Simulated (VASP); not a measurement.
Calculation: LDA (Ceperley-Alder, Perdew-Zunger), VASP's LDA PAW potentials (set 64) (plane waves; VASP).

VASP input:

**POSCAR**
```
Ge
1.0
  0.0000000000   2.5401858698   2.5401858698
  2.5401858698   0.0000000000   2.5401858698
  2.5401858698   2.5401858698   0.0000000000
Ge
2
Cart
  0.0000000000   0.0000000000   0.0000000000
  1.2700929349   1.2700929349   1.2700929349
```

**INCAR**
```
ALGO=Normal   # blocked Davidson
ISMEAR=1
SIGMA=0.1   # width (eV)
PSTRESS=450   # kbar
NSW=40
SYSTEM=Ge
LCHARG=F
LREAL=F
PREC=Accurate
ENCUT=500   # plane-wave cut-off (eV)
LASPH=T
ISIF=3
NELM=100
LMAXMIX=4   # l cut-off of mixed one-centre charges
IBRION=2   # conjugate gradients
EDIFFG=-0.02
LWAVE=F
EDIFF=1E-6
```

KPOINTS:
```
Automatic mesh
0
Gamma
12 12 12
0 0 0
```

POTCAR, in this order: Ge_d (LDA.64 set). Program: vasp_std.

Output

### OUTCAR
```
 ion  position               nearest neighbor table
   1  0.000  0.000  0.000-   2 2.20   2 2.20   2 2.20   2 2.20
   2  0.250  0.250  0.250-   1 2.20   1 2.20   1 2.20   1 2.20
  LATTYP: Found a face centered cubic cell.
 ALAT       =     5.0803717396
 Subroutine PRICEL returns:
 Original cell was already a primitive cell.
 Subroutine GETGRP returns: Found 48 space group operations
The static configuration has the point symmetry T_d .
 The point group associated with its full space group is O_h .
The dynamic configuration has the point symmetry T_d .
 Subroutine INISYM returns: Found 48 space group operations
 Subroutine IBZKPT returns following result:
 Found     72 irreducible k-points:

 Following reciprocal coordinates:
            Coordinates               Weight
  0.000000  0.000000  0.000000      1.000000
  0.083333  0.000000  0.000000      8.000000
  0.166667  0.000000  0.000000      8.000000
  0.250000  0.000000  0.000000      8.000000
  0.333333  0.000000  0.000000      8.000000
  0.416667  0.000000  0.000000      8.000000
  0.500000  0.000000  0.000000      4.000000
  0.083333  0.083333  0.000000      6.000000
  0.166667  0.083333  0.000000     24.000000
  0.250000  0.083333  0.000000     24.000000
  0.333333  0.083333  0.000000     24.000000
  0.416667  0.083333  0.000000     24.000000
  0.500000  0.083333  0.000000     24.000000
 -0.416667  0.083333  0.000000     24.000000
 -0.333333  0.083333  0.000000     24.000000
 -0.250000  0.083333  0.000000     24.000000
 -0.166667  0.083333  0.000000     24.000000
 -0.083333  0.083333  0.000000     12.000000
  0.166667  0.166667  0.000000      6.000000
  0.250000  0.166667  0.000000     24.000000
  0.333333  0.166667  0.000000     24.000000
  0.416667  0.166667  0.000000     24.000000
  0.500000  0.166667  0.000000     24.000000
...
```

File OSZICAR:
```
       N       E                     dE             d eps       ncg     rms          rms(c)
DAV:   1     0.153258330945E+03    0.15326E+03   -0.14763E+04  2814   0.453E+03
DAV:   2     0.800083412464E+01   -0.14526E+03   -0.14245E+03  2602   0.517E+02
DAV:   3    -0.907678733078E+01   -0.17078E+02   -0.16891E+02  2794   0.138E+02
DAV:   4    -0.951133125918E+01   -0.43454E+00   -0.43346E+00  2928   0.251E+01
DAV:   5    -0.951795066283E+01   -0.66194E-02   -0.66291E-02  2922   0.307E+00    0.508E+00
DAV:   6    -0.926487653653E+01    0.25307E+00   -0.10403E-01  2960   0.160E+00    0.291E+00
DAV:   7    -0.914753326494E+01    0.11734E+00   -0.17374E-01  3298   0.265E+00    0.188E-01
DAV:   8    -0.914813472110E+01   -0.60146E-03   -0.84099E-03  2830   0.764E-01    0.626E-02
DAV:   9    -0.914815338101E+01   -0.18660E-04   -0.28801E-04  3048   0.170E-01    0.362E-02
DAV:  10    -0.914815066846E+01    0.27126E-05   -0.17123E-05  3376   0.786E-02    0.481E-03
DAV:  11    -0.914814991254E+01    0.75592E-06   -0.16062E-06  1740   0.223E-02
   1 F= 0.59067844E-01 E0= 0.59022321E-01  d E =0.590678E-01
       N       E                     dE             d eps       ncg     rms          rms(c)
DAV:   1    -0.911903673859E+01    0.29114E-01   -0.52392E-02  3422   0.536E+00    0.382E-01
DAV:   2    -0.911601850893E+01    0.30182E-02   -0.39815E-03  3338   0.155E+00    0.186E-01
DAV:   3    -0.911506503882E+01    0.95347E-03   -0.14218E-03  3398   0.803E-01    0.494E-02
DAV:   4    -0.911499645826E+01    0.68581E-04   -0.19209E-04  3328   0.308E-01    0.105E-02
DAV:   5    -0.911499435831E+01    0.21000E-05   -0.18660E-05  2932   0.100E-01    0.877E-03
DAV:   6    -0.911499415865E+01    0.19966E-06   -0.12352E-06  1560   0.258E-02
   2 F= 0.59348159E-01 E0= 0.59304267E-01  d E =0.280315E-03
       N       E                     dE             d eps       ncg     rms          rms(c)
DAV:   1    -0.914556522806E+01   -0.30571E-01   -0.36879E-02  3416   0.454E+00    0.319E-01
DAV:   2    -0.914346191213E+01    0.21033E-02   -0.27570E-03  3338   0.128E+00    0.155E-01
DAV:   3    -0.914279158230E+01    0.67033E-03   -0.10120E-03  3400   0.674E-01    0.407E-02
DAV:   4    -0.914274359374E+01    0.47989E-04   -0.13690E-04  3326   0.262E-01    0.865E-03
DAV:   5    -0.914274218248E+01    0.14113E-05   -0.13714E-05  2866   0.862E-02    0.740E-03
DAV:   6    -0.914274202923E+01    0.15325E-06   -0.91997E-07  1498   0.223E-02
   3 F= 0.59068907E-01 E0= 0.59023577E-01  d E =0.106296E-05
```

OUTCAR:
```
------------------------ aborting loop because EDIFF is reached ----------------------------------------
  FORCE on cell =-STRESS in cart. coord.  units (eV):
  Direction    XX          YY          ZZ          XY          YZ          ZX
  --------------------------------------------------------------------------------------
  Total        9.2120297      9.2120297      9.2120297      0.0000000     -0.0000000      0.0000000
  in kB      450.4997312    450.4997312    450.4997312      0.0000000     -0.0000000      0.0000000
  external PRESSURE =       0.4997312 kB  Pullay stress =     450.0000000 kB
  volume of cell :       32.76
      direct lattice vectors                 reciprocal lattice vectors
    -0.000000000  2.539688542  2.539688542    -0.196874535  0.196874535  0.196874535
     2.539688542  0.000000000  2.539688542     0.196874535 -0.196874535  0.196874535
     2.539688542  2.539688542 -0.000000000     0.196874535  0.196874535 -0.196874535
 POSITION                                       TOTAL-FORCE (eV/Angst)
 -----------------------------------------------------------------------------------
      0.00000      0.00000      0.00000         0.000000      0.000000      0.000000
      1.26984      1.26984      1.26984        -0.000000     -0.000000     -0.000000
 -----------------------------------------------------------------------------------
    total drift:                                0.000000      0.000000      0.000000
  FREE ENERGIE OF THE ION-ELECTRON SYSTEM (eV)
  ---------------------------------------------------
  free  energy   TOTEN  =        -9.1427420292 eV

  energy  without entropy=       -9.1428780210  energy(sigma->0) =       -9.14278736
  enthalpy is  TOTEN    =         0.0590689073 eV   P V=        9.2018109365

 reached required accuracy - stopping structural energy minimisation
```
(Selected blocks of OUTCAR.)

### CONTCAR
```
Ge
   1.00000000000000
    -0.0000000000000000    2.5396885419299373    2.5396885419299373
     2.5396885419299373    0.0000000000000000    2.5396885419299373
     2.5396885419299373    2.5396885419299373   -0.0000000000000000
  Ge
     2
Direct
     0.0000000000000000    0.0000000000000000    0.0000000000000000
     0.2500000000000000    0.2500000000000000    0.2500000000000000
```

The compound is Ge in the diamond structure. This run relaxes it under an external pressure of 45 GPa, where this structure is hypothetical: real germanium leaves it for the β-tin structure at much lower pressure. Symmetry was kept, so distortions that lower it aren't found.
